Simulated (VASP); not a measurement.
Consider the following.

```
AlB2
1.0
    1.49705    -2.59297     0.00000
    1.49705     2.59297     0.00000
    0.00000     0.00000     3.27638
Al B
1 2
Direct
  0.00000   0.00000   0.00000
  0.33333   0.66667   0.50000
  0.66667   0.33333   0.50000
```

All values below come from vdW-DF-cx, VASP's PBE PAW potentials (set 64) (plane waves; VASP). Settings: 520 eV cut-off, 11×11×8 Γ-centred mesh, first-order Methfessel-Paxton smearing of 0.10 eV, potentials Al B.

Task: The ions, cell shape and volume are relaxed. Give the cell that the relaxation ends in.

Result: 
```
AlB2
1.0
    1.50406    -2.60510     0.00000
    1.50406     2.60510     0.00000
    0.00000     0.00000     3.28581
Al B
1 2
Direct
  0.00000   0.00000   0.00000
  0.33333   0.66667   0.50000
  0.66667   0.33333   0.50000
```
Space group P6/mmm (191), at a tolerance of 0.03 Å.

Task: How do energy and volume change from the first to the last step?

Result: The energy (σ→0) changes by -0.8 meV/atom and the volume by +1.2 %, in 5 ionic steps.

The compound is AlB2 in the AlB2 type structure. This run relaxes it. Symmetry was kept, so distortions that lower it aren't found. The electron count is odd and the run is not spin-polarised, which forces a metal.
